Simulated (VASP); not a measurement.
## HfB2W with r2SCAN: from relaxation to properties

Wanted: the relaxed cell of HfB2W and its properties. The steps: rough relaxation of the start cell, relaxing cell and atoms (r2SCAN), single point with fields (r2SCAN), band structure (r2SCAN), total and projected DOS (r2SCAN), electric field gradients (r2SCAN), optical spectrum (r2SCAN) and band structure (r2SCAN + SOC). The cell is invented: it takes the structure of COD entry 1511179, HfB (space group 225 there), with some of its atoms replaced by other elements, volume scaled by an estimate. It may not be a known or stable phase.

Method: r2SCAN; plane waves and PAW (W, Hf_pv, B), in the first sound run; inputs show where later runs differ, in VASP 6.6.1.

## Step 1: Set-up

Before any relaxation, the start is as follows. The structure is tetragonal, space group P4/mmm (No. 123). The conventional cell has a = 3.454 Å, b = 3.454 Å, c = 4.884 Å, α = 90.00°, β = 90.00°, γ = 90.00°. W has 6 B at 2.44 Å nearest. Hf has 6 B at 2.44 Å nearest. Nearest to B lie 4 W at 2.44 Å and 2 Hf at 2.44 Å. Nearest to B lie 4 Hf at 2.44 Å and 2 W at 2.44 Å. It derives from HfB. it takes the structure of COD entry 1511179, HfB (space group 225 there), with some of its atoms replaced by other elements, volume scaled by an estimate. Farther neighbours are not listed.

Coordinates:

```xyz
4
Lattice="3.4536 0.0000 0.0000 0.0000 3.4536 0.0000 0.0000 0.0000 4.8842" Properties=species:S:1:pos:R:3 pbc="T T T"
W     0.0000    0.0000    2.4421
Hf    1.7268    1.7268    0.0000
B     1.7268    1.7268    2.4421
B     0.0000    0.0000    0.0000
```

## Step 2: Rough relaxation of the start cell

The start is only an estimate, so a cheap relaxation brings it near a minimum before any careful run. r2SCAN adds the kinetic-energy density, costs more than a GGA and is run with LASPH.

File INCAR:

```
SYSTEM = HfB2W
PREC = Normal
ENCUT = 420
EDIFF = 1E-05
NELM = 60
ISMEAR = -1
SIGMA = 0.05
LREAL = .FALSE.
ALGO = Normal
METAGGA = R2SCAN
LASPH = .TRUE.
NBANDS = 17
LORBIT = 11
LWAVE = .FALSE.
LCHARG = .FALSE.
KPAR = 2
IBRION = 2
NSW = 40
ISIF = 3
EDIFFG = -0.04
```

File POSCAR:

```
HfB2W
1.0
    3.4536470000      0.0000000000      0.0000000000
    0.0000000000      3.4536470000      0.0000000000
    0.0000000000      0.0000000000      4.8841950000
W Hf B
1 1 2
Direct
    0.0000000000      0.0000000000      0.5000000000
    0.5000000000      0.5000000000      0.0000000000
    0.5000000000      0.5000000000      0.5000000000
    0.0000000000      0.0000000000      0.0000000000
```

File KPOINTS:

```
Automatic mesh
0
Gamma
5 5 4
0 0 0
```

PAW data sets: W, Hf_pv and B (PBE family, release 64).

Run with:

```bash
mpirun -np 2 vasp_std
```

The log of the run:

```text
[banner, memory and clock lines left out]
running    2 mpi-ranks, on    1 nodes
 distrk:  each k-point on    1 cores,    2 groups
 distr:  one band on    1 cores,    1 groups

 POSCAR found type information on POSCAR W HfB
 POSCAR found :  3 types and       4 ions
|                                                                             |
|               ----> ADVICE to this user running VASP <----                  |
|                                                                             |
|     You enforced a specific xc type in the INCAR file but a different       |
|     [... a line on the potential file left out ...]
|     I HOPE YOU KNOW WHAT YOU ARE DOING!                                     |
|                                                                             |

 LDA part: xc-table for (None), standard interpolation
 POSCAR, INCAR and KPOINTS ok, starting setup
 FFT: planning ... GRIDC
 FFT: planning ... GRID_SOFT
 FFT: planning ... GRID
 WAVECAR not read
 entering main loop
       N       E                     dE             d eps       ncg     rms          rms(c)
DAV:   1    -0.357168383378E+02   -0.35717E+02   -0.10430E+04   612   0.105E+03
DAV:   2    -0.117286921487E+03   -0.81570E+02   -0.79640E+02   800   0.240E+02
DAV:   3    -0.119982595459E+03   -0.26957E+01   -0.26553E+01   878   0.346E+01
DAV:   4    -0.120010932928E+03   -0.28337E-01   -0.28228E-01   784   0.406E+00
DAV:   5    -0.120011568049E+03   -0.63512E-03   -0.63455E-03   907   0.498E-01    0.634E+01
DAV:   6    -0.112621938335E+03    0.73896E+01   -0.40061E+01   819   0.257E+01    0.187E+01
DAV:   7    -0.112856917566E+03   -0.23498E+00   -0.24388E+01   976   0.201E+01    0.299E+01
DAV:   8    -0.111893348690E+03    0.96357E+00   -0.34810E+00   902   0.843E+00    0.663E+00
DAV:   9    -0.111939340141E+03   -0.45991E-01   -0.22217E-01   871   0.271E+00    0.537E-01
DAV:  10    -0.111940943932E+03   -0.16038E-02   -0.14201E-02   830   0.724E-01    0.368E-01
DAV:  11    -0.111941049413E+03   -0.10548E-03   -0.35094E-04   730   0.126E-01    0.175E-01
DAV:  12    -0.111941289178E+03   -0.23977E-03   -0.80749E-04   961   0.167E-01    0.119E-01
DAV:  13    -0.111941244250E+03    0.44928E-04   -0.18942E-04   943   0.674E-02    0.157E-02
DAV:  14    -0.111941248064E+03   -0.38136E-05   -0.76481E-06   335   0.167E-02
   1 F= -.11194125E+03 E0= -.11193754E+03  d E =-.111941E+03
 curvature:   0.00 expect dE= 0.000E+00 dE for cont linesearch  0.000E+00
 trial: gam= 0.00000 g(F)=  0.000E+00 g(S)=  0.481E+01 ort = 0.000E+00 (trialstep = 0.100E+01)
 search vector abs. value=  0.481E+01
 bond charge predicted
       N       E                     dE             d eps       ncg     rms          rms(c)
DAV:   1    -0.119137953456E+03   -0.71967E+01   -0.31845E+02   612   0.157E+02    0.615E+01
DAV:   2    -0.112301927466E+03    0.68360E+01   -0.94746E+00   722   0.299E+01    0.274E+01
DAV:   3    -0.110128592824E+03    0.21733E+01   -0.73674E+00   739   0.209E+01    0.178E+01
DAV:   4    -0.110194585532E+03   -0.65993E-01   -0.24708E-01   675   0.386E+00    0.222E+01
DAV:   5    -0.110029669523E+03    0.16492E+00   -0.36716E-01   694   0.322E+00    0.754E+00
DAV:   6    -0.110025735601E+03    0.39339E-02   -0.12847E-02   814   0.835E-01    0.390E+00
DAV:   7    -0.110026658837E+03   -0.92324E-03   -0.70931E-04   722   0.210E-01    0.313E+00
DAV:   8    -0.110026708842E+03   -0.50005E-04   -0.11320E-03   804   0.249E-01    0.105E+00
DAV:   9    -0.110026708233E+03    0.60934E-06   -0.58100E-05   686   0.603E-02
   2 F= -.11002671E+03 E0= -.11002496E+03  d E =0.191454E+01
[...]
3 F= -.11309250E+03 E0= -.11308940E+03  d E =-.115125E+01
[...]
4 F= -.11309839E+03 E0= -.11309530E+03  d E =-.115714E+01
 curvature:  -0.13 expect dE=-0.373E-03 dE for cont linesearch -0.332E-03
 ZBRENT: interpolating
 opt :   0.4368  next Energy=  -113.098845 (dE=-0.116E+01)
 bond charge predicted
       N       E                     dE             d eps       ncg     rms          rms(c)
DAV:   1    -0.113099397444E+03   -0.10107E-02   -0.21176E-02   615   0.117E+00    0.523E-01
DAV:   2    -0.113099021218E+03    0.37623E-03   -0.10787E-03   654   0.260E-01    0.172E-01
DAV:   3    -0.113098882300E+03    0.13892E-03   -0.40575E-04   742   0.132E-01    0.136E-01
DAV:   4    -0.113098870649E+03    0.11651E-04   -0.20287E-05   572   0.363E-02    0.102E-01
DAV:   5    -0.113098867237E+03    0.34122E-05   -0.91505E-06   312   0.169E-02
   5 F= -.11309887E+03 E0= -.11309579E+03  d E =-.115762E+01
 curvature:  -0.18 expect dE=-0.558E-04 dE for cont linesearch -0.126E-05
 trial: gam= 0.00128 g(F)=  0.608E-65 g(S)=  0.315E-03 ort =-0.585E-02 (trialstep = 0.887E+00)
 search vector abs. value=  0.307E-03
 reached required accuracy - stopping structural energy minimisation
```

Wall time 1.8 min (2 MPI ranks of AMD EPYC 7R43, shared host); peak memory 0.22 GiB.

The logs omit lines about the potential files and the build; timing stands in the text.

From OUTCAR (step 2):

```text
ion  position               nearest neighbor table
   1  0.000  0.000  0.500-   3 2.44   3 2.44   3 2.44   3 2.44   4 2.44   4 2.44   2 3.45   2 3.45
                             2 3.45   2 3.45   2 3.45   2 3.45   2 3.45   2 3.45
   2  0.500  0.500  0.000-   4 2.44   4 2.44   4 2.44   4 2.44   3 2.44   3 2.44   1 3.45   1 3.45
                             1 3.45   1 3.45   1 3.45   1 3.45   1 3.45   1 3.45
   3  0.500  0.500  0.500-   1 2.44   1 2.44   1 2.44   1 2.44   2 2.44   2 2.44
   4  0.000  0.000  0.000-   2 2.44   2 2.44   2 2.44   2 2.44   1 2.44   1 2.44

  LATTYP: Found a simple tetragonal cell.
 ALAT       =     3.4536470000
 C/A-ratio  =     1.4142137283

 Subroutine GETGRP returns: Found 16 space group operations
 (whereof 16 operations were pure point group operations)

The static configuration has the point symmetry D_4h.

 Found     18 irreducible k-points:

   k-points           NKPTS =     18   k-points in BZ     NKDIM =     18   number of bands    NBANDS=     17

   dimension x,y,z NGX =    18 NGY =   18 NGZ =   24
   dimension x,y,z NGXF=    36 NGYF=   36 NGZF=   48

   ENCUT  =  420.0 eV  30.87 Ry    5.56 a.u.   5.77  5.77  8.16*2*pi/ulx,y,z

   NELECT =      22.0000    total number of electrons

 k-points in reciprocal lattice and weights: Automatic mesh
   0.00000000  0.00000000  0.00000000       0.010
   0.20000000  0.00000000  0.00000000       0.040
   0.40000000  0.00000000  0.00000000       0.040
   0.20000000  0.20000000  0.00000000       0.040
   0.40000000  0.20000000  0.00000000       0.080
   0.40000000  0.40000000  0.00000000       0.040
   0.00000000  0.00000000  0.25000000       0.020
   0.20000000  0.00000000  0.25000000       0.080
   0.40000000  0.00000000  0.25000000       0.080
[...]
0.40000000  0.20000000  0.50000000       0.080
   0.40000000  0.40000000  0.50000000       0.040

 average (electrostatic) potential at core
       1 -45.2648       2 -40.1451       3 -26.8889       4 -26.1507

 E-fermi :   6.5042

 k-point     1 :       0.0000    0.0000    0.0000
  band No.  band energies     occupation
    ...
      5      -2.2306      2.00000
      6       2.9992      2.00000
      7       3.7483      2.00000
      8       5.9818      1.99994
      9       5.9818      1.99994
     10       6.8165      0.00387
     11       6.9761      0.00016
     12       7.4305      0.00000
     13       7.4305      0.00000
     14       7.9412      0.00000
    ...

 k-point     2 :       0.2000    0.0000    0.0000
  band No.  band energies     occupation
    ...
      8       4.4506      2.00000
      9       5.1014      2.00000
     10       5.4937      2.00000
     11       6.2934      1.97095
     12       6.3654      1.88288
     13       6.9876      0.00013
     14       8.5642      0.00000
     15      10.3208      0.00000
     16      11.2167      0.00000
     17      11.7140      0.00000

 k-point     3 :       0.4000    0.0000    0.0000
  band No.  band energies     occupation
    ...
      7       2.9379      2.00000
      8       3.0075      2.00000
      9       3.1038      2.00000
     10       3.9962      2.00000
     11       4.7739      2.00000
     12       6.9521      0.00026
     13       8.3810      0.00000
     14      10.7877      0.00000
     15      11.0215      0.00000
     16      11.2849      0.00000
    ...

  Total        0.0828074      0.0828074     -0.1112034      0.0000000     -0.0000000      0.0000000
  in kB        2.7478250      2.7478250     -3.6900986      0.0000000     -0.0000000      0.0000000
  external PRESSURE =       0.6018505 kB  Pullay stress =       0.0000000 kB

  energy-cutoff  :      420.00
  volume of cell :       48.28
      direct lattice vectors                 reciprocal lattice vectors
     3.250737155  0.000000000  0.000000000     0.307622534  0.000000000  0.000000000
     0.000000000  3.250737155  0.000000000     0.000000000  0.307622534  0.000000000
     0.000000000 -0.000000000  4.569062380     0.000000000  0.000000000  0.218863285

 POSITION                                       TOTAL-FORCE (eV/Angst)
 -----------------------------------------------------------------------------------
      0.00000     -0.00000      2.28453         0.000000      0.000000      0.000000
      1.62537      1.62537      0.00000         0.000000     -0.000000      0.000000
      1.62537      1.62537      2.28453         0.000000      0.000000      0.000000
      0.00000      0.00000      0.00000         0.000000      0.000000      0.000000
 -----------------------------------------------------------------------------------
    total drift:                                0.000000      0.000000      0.000000

  FREE ENERGIE OF THE ION-ELECTRON SYSTEM (eV)
  ---------------------------------------------------
  free  energy   TOTEN  =      -113.0988672367 eV

  energy  without entropy=     -113.0927218107  energy(sigma->0) =     -113.09579452

 reached required accuracy - stopping structural energy minimisation

 total charge
# of ion       s       p       d       tot
------------------------------------------
    1        0.549   0.702   4.156   5.407
    2        0.337   6.639   1.912   8.888
    3        0.759   1.161   0.000   1.920
    4        0.780   1.196   0.000   1.975
--------------------------------------------------
tot          2.425   9.698   6.068  18.190

[... 3 further parts left out ...]
```

The k-mesh is coarse for a metal. Harder data sets than Hf_pv exist (the GW ones), and pressures, volumes and forces can shift noticeably with them. This relaxation is a rough one on cheap settings, only to bring the start near its minimum. The PAW data sets were made with PBE, which is usual practice but a small mismatch for other functionals. After so large a change of volume the plane waves of the start cell no longer fit, so the final stress carries a basis-set error. The data set W keeps the semicore shell frozen, which is cheaper and a little less accurate. The run keeps the 16 symmetry operations of its start, so it cannot find a distortion of lower symmetry.

Step by step:

```tsv
step	energy less that of the first step (eV)	largest force (eV/Å)	pressure (GPa)	volume (Å³)
1	0.0000	0.0000	-31.67	58.26
2	1.9145	0.0000	110.59	37.19
3	-1.1513	0.0000	-3.15	48.93
4	-1.1571	0.0000	-0.87	48.47
5	-1.1576	0.0000	0.06	48.28
```

```tsv
conventional cell, symmetrised	before	after	change
a (Å)	3.454	3.251	-5.9 %
b (Å)	3.454	3.251	-5.9 %
c (Å)	4.884	4.569	-6.5 %
volume (Å³/atom)	14.56	12.07	-17.1 %
```

Final coordinates:

```xyz
4
Lattice="3.2507 0.0000 0.0000 0.0000 3.2507 0.0000 0.0000 0.0000 4.5691" Properties=species:S:1:pos:R:3 pbc="T T T"
W     0.0000    0.0000    2.2845
Hf    1.6254    1.6254    0.0000
B     1.6254    1.6254    2.2845
B     0.0000    0.0000    0.0000
```

This step gave:

| Property | Result |
| --- | --- |
| electrons | 22 |
| bands | 17 |
| irreducible k-points | 18 |
| symmetry operations | 16 |
| free energy (TOTEN) | -113.0989 eV |
| energy at zero smearing | -113.0958 eV |
| Fermi energy | 6.504 eV |
| pressure | 0.06019 GPa |
| metallic | yes |
| SCF cycles over all ionic steps | 43 |

It ends with forces that vanish by symmetry and a pressure of 0.06 GPa.

(Continued in part 2 of 5.)

[Lines on the potential files, build, host, timing and source positions are cut from VASP's logs without a mark.]

[Logs are printed without paths, hosts, clocks, repeated set-up lines and the standing remarks that a program may print on its own settings, such as how far it seeks lower states.]

[Hosts, paths, dates, database ids (printed as entryN), source tags and the programs' standing remarks are cut or masked in the printed files.]

[A measured line is paired with the nearest computed mode of its activity, which favours agreement.]

[In band tables of VASP the shares of atoms and orbitals are scaled to a sum of 1 inside the atoms' spheres.]
